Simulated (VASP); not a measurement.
Output of a VASP run:

File OSZICAR:
```
       N       E                     dE             d eps       ncg     rms          rms(c)
DAV:   1     0.472873541779E+02    0.47287E+02   -0.85212E+03  3232   0.118E+03
DAV:   2    -0.562655485410E+01   -0.52914E+02   -0.51846E+02  3269   0.299E+02
DAV:   3    -0.893519371492E+01   -0.33086E+01   -0.30346E+01  4561   0.392E+01
DAV:   4    -0.906301408901E+01   -0.12782E+00   -0.12675E+00  4197   0.824E+00
DAV:   5    -0.906692283622E+01   -0.39087E-02   -0.39079E-02  4635   0.108E+00    0.241E+01
DAV:   6    -0.906689182779E+01    0.31008E-04   -0.24456E-02  4893   0.144E+00    0.144E+01
DAV:   7    -0.907474566951E+01   -0.78538E-02   -0.45083E-02  4835   0.200E+00    0.247E-01
DAV:   8    -0.907442092333E+01    0.32475E-03   -0.25447E-03  4074   0.419E-01    0.631E-02
DAV:   9    -0.907443549674E+01   -0.14573E-04   -0.21809E-04  4082   0.136E-01    0.323E-02
DAV:  10    -0.907442877676E+01    0.67200E-05   -0.35042E-05  4195   0.477E-02    0.392E-02
DAV:  11    -0.907442969466E+01   -0.91790E-06   -0.37443E-06  3849   0.164E-02    0.132E-03
DAV:  12    -0.907442998640E+01   -0.29174E-06   -0.41681E-07  3803   0.600E-03    0.366E-03
DAV:  13    -0.907442983576E+01    0.15064E-06   -0.55467E-08  2047   0.207E-03    0.332E-04
DAV:  14    -0.907442983864E+01   -0.28847E-08   -0.84078E-09  1982   0.105E-03
   1 F= -.90744298E+01 E0= -.90751321E+01  d E =0.210689E-02
```

**OUTCAR**
```
------------------------ aborting loop because EDIFF is reached ----------------------------------------
  FORCE on cell =-STRESS in cart. coord.  units (eV):
  Direction    XX          YY          ZZ          XY          YZ          ZX
  --------------------------------------------------------------------------------------
  Total        0.0697814     -0.0080634      0.0458015      0.0000000      0.0000000      0.0000000
  in kB        1.7525168     -0.2025085      1.1502759      0.0000000      0.0000000      0.0000000
  external PRESSURE =       0.9000947 kB  Pullay stress =       0.0000000 kB
  volume of cell :       63.80
      direct lattice vectors                 reciprocal lattice vectors
     1.814938153 -3.143564888  0.000000000     0.275491481 -0.159055091  0.000000000
     1.814938153  3.143564888  0.000000000     0.275491481  0.159055091  0.000000000
     0.000000000  0.000000000  5.590798153     0.000000000  0.000000000  0.178865338
 POSITION                                       TOTAL-FORCE (eV/Angst)
 -----------------------------------------------------------------------------------
      1.81494      1.07286      1.39770         0.000000     -0.036035      0.000000
      1.81494     -1.04786      4.19310         0.000000      0.036035      0.000000
 -----------------------------------------------------------------------------------
    total drift:                                0.000000     -0.000000      0.000000
  FREE ENERGIE OF THE ION-ELECTRON SYSTEM (eV)
  ---------------------------------------------------
  free  energy   TOTEN  =        -9.0744298386 eV

  energy  without entropy=       -9.0765367276  energy(sigma->0) =       -9.07513213
```
(Selected blocks of OUTCAR.)

**POSCAR**
```
Dy
1
    1.8149381532    -3.1435648876    -0.0000000000
    1.8149381532     3.1435648876    -0.0000000000
   -0.0000000000    -0.0000000000     5.5907981528
Dy
2
Direct
  0.3293566227   0.6706433773   0.2500000000
  0.6666670000   0.3333330000   0.7500000000
```

**Question.** Write an INCAR and KPOINTS that could have produced this output.

**Answer.** Several could match; the one computed here: the input of the run itself, PBE GGA, plane waves, VASP's PBE PAW potentials (set 64).

### KPOINTS
```
K-points
0
Gamma
  10 10 6
```

**INCAR**
```
SYSTEM=Dy
LCHARG=.False.
LWAVE=.False.
ENCUT=480   # plane-wave cut-off (eV)
LREAL=.False.   # projection in real space or not
SIGMA=0.1
NELM=100   # most electronic steps
ISMEAR=1   # Methfessel-Paxton
PREC=Accurate
GGA=PE
ALGO=Normal   # blocked Davidson
LMAXMIX=6   # l cut-off of mixed one-centre charges
ISIF=2
LASPH=.True.   # aspherical one-centre terms
EDIFF=1E-7   # SCF stop (eV)
```

POTCAR, in this order: Dy_3 (PBE.64 set). Program: vasp_std.

The 4f electrons are frozen in the core of the lanthanide potential, so 4f levels, which can set the real gap, and their magnetism are missing.

The compound is Dy in the hcp structure. This cell was strained or had an atom moved on purpose.
